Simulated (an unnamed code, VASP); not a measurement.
## Os (ladder Os chain) in two plane-wave programs

One calculation is typed for both programs; each brings its own data sets. How far apart do they land? Of the first pair: The structure shown is the start of the unnamed-code relaxation below; VASP solves that cell, so the two are compared at the walk's first step.

Calculated with the unnamed code; plane waves, with VASP 6.6.1 beside it; PBE.

## 1. Starting point

The cell holds 2 atoms: 2 Os. Cell: a = 9.000 Å, b = 7.500 Å, c = 2.818 Å, α = 90.0°, β = 90.0°, γ = 90.0°. Vacuum lies along a and b. The structure's axis is c.

Coordinates:

```cif
data_structure
_symmetry_space_group_name_H-M 'P 1'
_symmetry_Int_Tables_number 1
_cell_length_a 9.0000
_cell_length_b 7.5000
_cell_length_c 2.8181
_cell_angle_alpha 90.000
_cell_angle_beta 90.000
_cell_angle_gamma 90.000
_cell_volume 190.22
loop_
_atom_site_label
_atom_site_type_symbol
_atom_site_fract_x
_atom_site_fract_y
_atom_site_fract_z
_atom_site_occupancy
Os1 Os 0.36624 0.50000 0.00000 1
Os2 Os 0.63376 0.50000 0.50000 1
```

## 2. The unnamed code: relaxation, PBE

The unnamed code runs on its default PAW (the set named soft_2) files.

The two programs are compared at the cell with which this relaxation starts, whose forces are those of its first step.

input.yaml reads:

```yaml
crystal:
  lattice:
    - [9.0, 0.0, 0.0]
    - [0.0, 7.5, 0.0]
    - [0.0, 0.0, 2.81808]
  atoms:
    - { symbol: Os, position: [0.36624, 0.5, 0.0], spin: 1.5 }
    - { symbol: Os, position: [0.63376, 0.5, 0.5], spin: 1.5 }
magnetization:
  spin_polarized: true
kpoints:
  mp_grid: { grid: [1, 1, 29] }
scf:
  occupations: { method: fermi_dirac, width: 0.05 }
hamiltonian:
  xc: pbe
relax:
  cell: { fix: [a, b, alpha, beta, gamma] }
  max_steps: 60
```

Started as:

```
$ dft run input.yaml --threads 4 --pin off --max-ram 8192MiB --backend cpu --events-out ev --progress --plain --runs-dir out
```

Numbers of over 12 decimals in the logs are rounded to 6 here.

Log:

```text
Engine: dft, aarch64-unknown-linux-gnu
Pseudopotentials: kind: paw
Pseudopotential: Os, paw, valence charge 16, recommended cutoff 420 eV (normal), Os.paw
Functional definition: PBE
  parameter kappa = 0.804
  parameter beta = 0.066725
  exchange = pbe_x(kappa = kappa, mu = beta*pi^2/3)
  correlation = pbe_c(beta = beta)
Crystal: 2 atoms, lattice volume = 190.220 Å³
Basis set: ecut = 420 eV, 3743 PW (Γ), exchange–correlation on 128×108×40 points (8 copies of the dense FFT grid, shifted against one another)
Bands: 22, of which v1, the nominal top of the filled ones, is band 16 counted from 1 (15 counted from 0)
Symmetry: 8 space group operations
Space group: Pmma (ITA 51), of the structure as read, at distance tolerance 5.8e-5 Å
Magnetic group: BNS 51.289 (UNI 387), of the structure as read, at distance tolerance 5.8e-5 Å
k-points: 15 of 29
Non-local potential: Os, projectors of the file, l = 0: 3, l = 1: 2, l = 2: 2, l = 3: 1
PAW form: soft (Blöchl's): semilocal exchange-correlation on the pseudo side does not see the compensation charge
PAW one-centre angular grid: Os, 590 points (default); XC on 64 Gauss nodes
Initial density: superposition of atomic densities (neutral atoms: chi_scale 0, normalization atom)
Starting moments: Σ|m| = 3 μB on 2 of 2 sites
Initial wavefunctions: pseudopotential atomic-orbital guess
Functional: x = pbe(κ = 0.804, μ = 0.219515), c = pbe(β = 0.066725)
SCF iter   1: F=—  HF=-22759.774810 eV  |F-HF|=—  |Δ(HF+E_count)|=         —  Δρ=1.46e-2 (↑1.34e-2 ↓1.46e-2)  dr2=2.29e0  dr2_m=1.72e-1  M=3.146 μB ∫|m|=3.148 μB  β_m=0.30  ethr=3.10e-3  ⟨swp⟩=5.9  Hψ=2971  notcnv=0
Mixer restart at iter 1: flushing history
preconditioner: auto → LDOS  [metal: Δε(μ)=0.023 eV  Ē_g=4.094 eV  σ=0.050 eV  W_gap=0.12  n_scr=20 (ndim 8)  ℏωp=10.8 eV  f_vac=0.593  D(μ)=8.27/eV (n_scr^D=76)]
spin=Collinear: LDOS preconditioning applied to the charge; magnetization (m = ρ↑ − ρ↓) channel mixes plain (no charge-response kernel on spin).
SCF iter   2: F=—  HF=-22759.589097 eV  |F-HF|=—  |Δ(HF+E_count)|=   1.86e-1  Δρ=1.06e-2 (↑9.46e-3 ↓1.06e-2)  dr2=6.33e-1  dr2_m=1.13e-1  M=3.285 μB ∫|m|=3.287 μB  β_m=0.47  ethr=3.10e-3  ⟨swp⟩=2.3  Hψ=1240  notcnv=0
SCF iter   3: F=—  HF=-22759.682815 eV  |F-HF|=—  |Δ(HF+E_count)|=   9.37e-2  Δρ=5.51e-3 (↑5.00e-3 ↓5.51e-3)  dr2=5.46e-2  dr2_m=3.49e-2  M=3.565 μB ∫|m|=3.577 μB  β_m=0.73  ethr=1.98e-3  ⟨swp⟩=2.2  Hψ=1051  notcnv=0
SCF iter   4: F=—  HF=-22759.885043 eV  |F-HF|=—  |Δ(HF+E_count)|=         —  Δρ=8.88e-3 (↑8.88e-3 ↓7.94e-3)  dr2=2.02e-2  dr2_m=1.15e-1  M=4.576 μB ∫|m|=4.599 μB  β_m=0.73  ethr=1.71e-4  ⟨swp⟩=2.8  Hψ=1329  notcnv=0
Mixer restart at iter 4: flushing history
SCF iter   5: F=—  HF=-22759.888420 eV  |F-HF|=—  |Δ(HF+E_count)|=   3.38e-3  Δρ=4.60e-3 (↑4.60e-3 ↓3.83e-3)  dr2=4.18e-3  dr2_m=2.95e-2  M=4.781 μB ∫|m|=4.813 μB  β_m=0.87  ethr=6.31e-5  ⟨swp⟩=2.2  Hψ=1206  notcnv=0
SCF iter   6: F=—  HF=-22759.892860 eV  |F-HF|=—  |Δ(HF+E_count)|=   4.44e-3  Δρ=5.11e-4 (↑5.11e-4 ↓2.52e-4)  dr2=3.35e-4  dr2_m=1.76e-4  M=4.949 μB ∫|m|=4.996 μB  β_m=0.82  ethr=1.31e-5  ⟨swp⟩=2.3  Hψ=1357  notcnv=0
SCF iter   7: F=—  HF=-22759.892815 eV  |F-HF|=—  |Δ(HF+E_count)|=   4.48e-5  Δρ=1.23e-4 (↑9.01e-5 ↓1.23e-4)  dr2=2.61e-5  dr2_m=1.46e-5  M=4.947 μB ∫|m|=4.995 μB  β_m=0.91  ethr=1.05e-6  ⟨swp⟩=3.0  Hψ=1317  notcnv=0
SCF iter   8: F=—  HF=-22759.892864 eV  |F-HF|=—  |Δ(HF+E_count)|=   4.89e-5  Δρ=5.03e-5 (↑5.03e-5 ↓4.94e-5)  dr2=9.47e-6  dr2_m=3.16e-6  M=4.950 μB ∫|m|=4.999 μB  β_m=0.85  ethr=8.17e-8  ⟨swp⟩=3.0  Hψ=1321  notcnv=0
SCF iter   9: F=—  HF=-22759.892867 eV  |F-HF|=—  |Δ(HF+E_count)|=   3.49e-6  Δρ=1.96e-5 (↑1.37e-5 ↓1.96e-5)  dr2=1.21e-6  dr2_m=3.54e-7  M=4.951 μB ∫|m|=5.001 μB  β_m=0.82  ethr=2.96e-8  ⟨swp⟩=2.5  Hψ=1095  notcnv=0
SCF iter  10: F=—  HF=-22759.892867 eV  |F-HF|=—  |Δ(HF+E_count)|=   1.73e-7  Δρ=5.33e-6 (↑5.33e-6 ↓4.23e-6)  dr2=1.32e-7  dr2_m=1.89e-8  M=4.952 μB ∫|m|=5.002 μB  β_m=0.81  ethr=3.78e-9  ⟨swp⟩=2.2  Hψ=995  notcnv=0
SCF iter  11: F=-22759.892867 eV  HF=-22759.892867 eV  |F-HF|=7.29e-9  |Δ(HF+E_count)|=   3.28e-8  Δρ=1.97e-6 (↑1.76e-6 ↓1.97e-6)  dr2=6.64e-9  dr2_m=4.46e-9  M=4.952 μB ∫|m|=5.002 μB  ethr=3.13e-10  ⟨swp⟩=2.4  Hψ=2189  notcnv=0
SCF 1 converged in 11 iterations: F = -22759.892867 eV  dr2 = 6.64e-9
  greatest PAW one-centre occupation: 1.000 electrons in one spin orbital (limit 2), on the Os atom at site 1 (counted from 0), in its partial waves of l = 1
relax step   1: F+E_penalty+E_count = -22759.89286740 eV  Δ(F+E_penalty+E_count) = +0.000e0 eV  max|allowed force component| = 3.368e0 eV/Å  Δτ_max = 0.0000 Å  P = -5.655 GPa  Ω = 190.220 Å³  fix = [a, b, alpha, beta, gamma]  reactions: a -6.773, b -0.171 GPa  (11 SCF iters, dr2 threshold 1.00e-7 eV, accepted)
[...]
relax step   6: F+E_penalty+E_count = -22761.56654393 eV  Δ(F+E_penalty+E_count) = -1.828e-4 eV  max|allowed force component| = 6.937e-4 eV/Å  Δτ_max = 0.0002 Å  P = -0.009 GPa  Ω = 169.317 Å³  energy of the carried Pulay correction = +1.172e-3 eV  fix = [a, b, alpha, beta, gamma]  reactions: a +0.145, b -0.182 GPa  (9 SCF iters, accepted)
[...]
relax step   7: F+E_penalty+E_count = -22761.56446399 eV  Δ(F+E_penalty+E_count) = +2.080e-3 eV  max|allowed force component| = 6.167e-4 eV/Å  Δτ_max = 0.0000 Å  P = -0.003 GPa  Ω = 169.317 Å³  fix = [a, b, alpha, beta, gamma]  reactions: a +0.152, b -0.179 GPa  stress off target by 1.78e-2 GPa on what of the cell is left free  SCF on the basis re-selected at this cell (its energy is not comparable with the rows above)  (8 SCF iters)
basis re-selected at this cell: Δ(F+E_penalty+E_count) = +2.080e-3 eV, ΔP = +0.006 GPa vs the last step (what re-selecting the basis moved, of the pressure what is left beyond the Pulay correction that the steps carried, after the strain that the cell walked since its last selection, with what the two solves' SCF thresholds leave and, on support functions, any second-order correction that the steps lacked; it is no measure of the basis error at this ecutwfc). The dense FFT grid was sized anew with the basis: this SCF ran on 64×54×18 points, the steps before it on 64×54×20, so part of this shift can come from that change (see relax.cell in the input reference). [rest of the remark cut]
an SCF from antiferromagnetic starting moments (-1.50, 1.50 Bohr magnetons, atom by atom) was not made, so that it is not known whether that order lies lower: the deck asks for what bars it, or types moments that do (magnetization.spin_polarized, in the input reference, names some of the keys), or the run goes by scf.lower_state_search: light, the default, which as a rule tries one only behind a close that has lost a [...]
SCF converged after 8 iterations
Magnetization: 1.1856 μB (16.5928 up, 15.4072 down)
Absolute magnetization: 1.1951 μB (∫|ρ↑−ρ↓|, with the PAW one-centre terms)
Spin contamination: 0.0104 ħ² per cell (⟨S²⟩ above its minimum at these occupations)
Per-site moments (μB) at R_I (Å): [(0.395968, 0.998531), (0.395968, 0.998531)]
Free energy (F): -22761.564464 eV
Harris-Foulkes:  -22761.564464 eV  (|F-HF|=0.00e0)
Internal energy: -22761.532734 eV  (E = F + TS)
E sigma→0 (E₀):  -22761.548599 eV
Entropy (-TS):   -0.031730 eV (-15.865 meV/atom)
Fermi energy:    0.211054 eV
--- Per-component energies (eV) ---
  E_band       = -925.613471
  E_kinetic    = 1120.334674
  E_local      = -9139.663776  (includes V_loc(G=0)·N_el)
  E_nonlocal   = -0.459357
  E_hartree    = 4036.142356
  E_xc         = -526.529168
  E_vxc        = -558.431610  (∫ρ·V_xc dr)
  E_paw        = -18024.123778  (= ΣΔE_a)
  E_vpaw       = -419.677972  (= ΣTr[D̂ρ^β])
  E_aug_tail   = -0.000150  (compensation charges beyond the density's cutoff)
  E_ewald      = -227.233535
  E_smearing   = -0.031730  (= −TS)
  E_closure    = -0.000000  (closes the sum)
  Σ components = -22761.564464   (vs F -22761.564464, Δ=0.00e0)
--- Forces (eV/Å), atoms counted from 1 ---
  atom   1  Os     0.00061668     0.00000000     0.00000000
  atom   2  Os    -0.00061668     0.00000000     0.00000000
  max |Σ_I F_I| component: 0.00e0 eV/Å
--- Stress (GPa, compression-positive) ---
        0.152310       0.000000       0.000000
        0.000000      -0.179300       0.000000
        0.000000       0.000000       0.017822
  P = ⅓ Tr σ = -0.0031 GPa (-0.031 kbar)
--- Relaxed structure (6 steps of the walk, 5 accepted, 1 SCFs on fresh bases) ---
  F+E_penalty+E_count = -22761.56446399 eV   max|allowed force component| = 6.167e-4 eV/Å   (the final SCF, on the basis selected at the relaxed cell)
  cell:  # Å, volume = 169.3173 Å³
    - [9.0, 0.0, 0.0]
    - [0.0, 7.5, 0.0]
    - [0.0, 0.0, 2.508405]
  atoms:
    - { symbol: Os, position: [0.384976, 0.5, 0.0] }
    - { symbol: Os, position: [0.615024, 0.5, 0.500000] }
```

The job ended after 19 s (4 threads of Arm Neoverse V2, shared host).

## 3. VASP: single point, PBE, start cell, pair 1

The same cell, functional, mesh and smearing now go to VASP, with its own data sets.

Lines of VASP's logs that name or quote its potential files are left out.

INCAR reads:

```
SYSTEM = Os
PREC = Accurate
ENCUT = 520
EDIFF = 1E-06
NELM = 200
ISMEAR = -1
SIGMA = 0.05
LREAL = .FALSE.
ALGO = Normal
GGA = PE
NBANDS = 16
ISPIN = 2
MAGMOM = 0.4 0.4
LASPH = .TRUE.
LMAXMIX = 4
LORBIT = 11
LWAVE = .FALSE.
LCHARG = .FALSE.
ISIF = 2
GGA_COMPAT = .FALSE.
```

POSCAR reads:

```
Os
1.0
    9.0000000000      0.0000000000      0.0000000000
    0.0000000000      7.5000000000      0.0000000000
    0.0000000000      0.0000000000      2.8180800000
Os
2
Direct
    0.3662400000      0.5000000000      0.0000000000
    0.6337600000      0.5000000000      0.5000000000
```

KPOINTS reads:

```
Automatic mesh
0
Gamma
1 1 29
0 0 0
```

Potentials, in the order of the species: Os (PBE family, release 64).

Started as:

```
$ mpirun -np 1 vasp_std
```

Log:

```text
[banner, memory and clock lines left out]
running    1 mpi-ranks, on    1 nodes
 distrk:  each k-point on    1 cores,    1 groups
 distr:  one band on    1 cores,    1 groups

 POSCAR found type information on POSCAR Os
 POSCAR found :  1 types and       2 ions
 LDA part: xc-table for (Slater+PW92), standard interpolation
 POSCAR, INCAR and KPOINTS ok, starting setup
 FFT: planning ... GRIDC
 FFT: planning ... GRID_SOFT
 FFT: planning ... GRID
 WAVECAR not read
 entering main loop
       N       E                     dE             d eps       ncg     rms          rms(c)
DAV:   1     0.749215550124E+02    0.74922E+02   -0.48428E+03   960   0.703E+02
DAV:   2    -0.372092828985E+01   -0.78642E+02   -0.66264E+02  1352   0.168E+02
DAV:   3    -0.139158962913E+02   -0.10195E+02   -0.93088E+01  1272   0.555E+01
DAV:   4    -0.141028207845E+02   -0.18692E+00   -0.18567E+00  1024   0.990E+00
DAV:   5    -0.141060172101E+02   -0.31964E-02   -0.31923E-02  1160   0.105E+00    0.795E+00
DAV:   6    -0.129769164592E+02    0.11291E+01   -0.28703E+00  1120   0.958E+00    0.312E+00
DAV:   7    -0.129473743364E+02    0.29542E-01   -0.53067E-01  1000   0.369E+00    0.222E+00
DAV:   8    -0.129493989192E+02   -0.20246E-02   -0.80767E-02   984   0.129E+00    0.203E+00
DAV:   9    -0.130374218227E+02   -0.88023E-01   -0.12381E-01  1008   0.163E+00    0.160E+00
DAV:  10    -0.131246087955E+02   -0.87187E-01   -0.91819E-02  1056   0.127E+00    0.131E+00
DAV:  11    -0.132270807403E+02   -0.10247E+00   -0.38853E-02  1000   0.108E+00    0.770E-01
DAV:  12    -0.133194292129E+02   -0.92348E-01   -0.49086E-02  1056   0.976E-01    0.324E-01
DAV:  13    -0.133420293140E+02   -0.22600E-01   -0.11299E-02  1024   0.558E-01    0.214E-01
DAV:  14    -0.133546808718E+02   -0.12652E-01   -0.11695E-02  1008   0.441E-01    0.185E-01
DAV:  15    -0.133578090064E+02   -0.31281E-02   -0.38226E-03   976   0.263E-01    0.512E-02
DAV:  16    -0.133580860715E+02   -0.27707E-03   -0.52813E-04   960   0.138E-01    0.382E-02
DAV:  17    -0.133582298621E+02   -0.14379E-03   -0.15692E-04   960   0.767E-02    0.933E-03
DAV:  18    -0.133582406757E+02   -0.10814E-04   -0.29751E-05   984   0.380E-02    0.617E-03
DAV:  19    -0.133582447115E+02   -0.40359E-05   -0.15021E-05   960   0.253E-02    0.653E-03
DAV:  20    -0.133582422153E+02    0.24962E-05   -0.60569E-06   984   0.183E-02    0.162E-03
DAV:  21    -0.133582423341E+02   -0.11880E-06   -0.10404E-06   928   0.773E-03
   1 F= -.13358242E+02 E0= -.13345954E+02  d E =-.245766E-01  mag=     4.9616
```

[end of part 1 of 2]

[Lines on the potential files, build, host, timing and source positions are cut from VASP's logs without a mark.]

[Logs are printed without paths, hosts, clocks, repeated set-up lines and the standing remarks that a program may print on its own settings, such as how far it seeks lower states.]

[Hosts, paths, dates, database ids (printed as entryN), source tags and the programs' standing remarks are cut or masked in the printed files.]

[VASP runs that did not converge can be left out without a line of their own.]
